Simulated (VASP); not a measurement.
Mg3Sb2 (a-la2o3) relaxed at rising pressure, in one space group throughout; other phases were not tried. The pressures are those reached. Method: PBE GGA, VASP's PBE PAW potentials (set 64) (plane waves; VASP 6.6.1).

```
P (GPa)  V (Å³/atom)  k-mesh
-------  -----------  ------
0.00          26.614   6×6×3
5.08          24.141   6×6×3
9.94          22.555   8×8×5
19.98         20.352   8×8×5
29.98         18.866   9×9×5
```

A change of mesh leaves a small step in the series.

Q: Fit an equation of state and predict the volume at 45.11 GPa.

A: Least squares on the third-order Birch-Murnaghan form, P = (3B0/2)(y⁷ − y⁵)[1 + (3/4)(B′ − 4)(y² − 1)] with y = (V0/V)^(1/3), gives V0 = 26.609 Å³/atom, B0 = 43 GPa and B′ = 4.1, and so 17.289 Å³/atom. The run gave 17.275 Å³/atom, -0.1 % from the fit.

Pressures at which the relaxation failed are left out.

The compound is Mg3Sb2 in the a-la2o3 structure.
